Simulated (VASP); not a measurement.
A convergence study with VASP on Mg2Si (antifluorite): a few settings are varied, all else stays as given below, so the limit is that of these other settings. The cell's lengths are 1 % over those of the tabulated start and one atom is moved, so it is off equilibrium.

```xyz
3
Lattice="0.0000 3.2067 3.2067 3.2067 0.0000 3.2067 3.2067 3.2067 0.0000" Properties=species:S:1:pos:R:3 pbc="T T T"
Mg     1.6034     1.6034     1.6034
Mg     4.8101     4.8101     4.8101
Si     0.0606     0.0000     0.0000
```

Level of theory: PBEsol GGA, VASP's PBE PAW potentials (set 64) (plane waves; VASP). The last row used: ADDGRID = .TRUE., 500 eV cut-off, 7×7×7 Γ-centred mesh, Gaussian smearing of 0.050 eV, potentials Mg Si.

Gaps are read on the run's mesh, which can miss a band edge.

| setting | E (eV/atom) | pressure (GPa) | gap on the mesh (eV) | plane waves |
|---|---|---|---|---|
| ADDGRID = unset, ENCUT = 200, PREC = Low | -3.2081 | -2.15 | 0.286 | 436 |
| ADDGRID = unset, ENCUT = 200, PREC = Normal | -3.2080 | -2.14 | 0.286 | 436 |
| ADDGRID = .TRUE., ENCUT = 200, PREC = Normal | -3.2080 | -2.14 | 0.286 | 436 |
| ADDGRID = .TRUE., ENCUT = 200, PREC = Accurate | -3.2080 | -2.14 | 0.286 | 436 |
| ADDGRID = unset, ENCUT = 300, PREC = Low | -3.2116 | -2.15 | 0.282 | 791 |
| ADDGRID = unset, ENCUT = 300, PREC = Normal | -3.2115 | -2.14 | 0.282 | 791 |
| ADDGRID = .TRUE., ENCUT = 300, PREC = Normal | -3.2115 | -2.14 | 0.282 | 791 |
| ADDGRID = .TRUE., ENCUT = 300, PREC = Accurate | -3.2115 | -2.14 | 0.282 | 791 |
| ADDGRID = unset, ENCUT = 400, PREC = Low | -3.2123 | -2.13 | 0.282 | 1243 |
| ADDGRID = unset, ENCUT = 400, PREC = Normal | -3.2121 | -2.12 | 0.282 | 1243 |
| ADDGRID = .TRUE., ENCUT = 400, PREC = Normal | -3.2121 | -2.12 | 0.282 | 1243 |
| ADDGRID = .TRUE., ENCUT = 400, PREC = Accurate | -3.2121 | -2.12 | 0.282 | 1243 |
| ADDGRID = unset, ENCUT = 500, PREC = Low | -3.2121 | -2.13 | 0.282 | 1691 |
| ADDGRID = unset, ENCUT = 500, PREC = Normal | -3.2121 | -2.13 | 0.282 | 1691 |
| ADDGRID = .TRUE., ENCUT = 500, PREC = Normal | -3.2121 | -2.13 | 0.282 | 1691 |
| ADDGRID = .TRUE., ENCUT = 500, PREC = Accurate | -3.2121 | -2.13 | 0.282 | 1691 |

Left out are rungs that failed or repeat a setting and relaxations that didn't move; long series are thinned to 24 rows.

The compound is Mg2Si in the antifluorite structure. The cell was not relaxed at this level, it is distorted from the ideal structure.
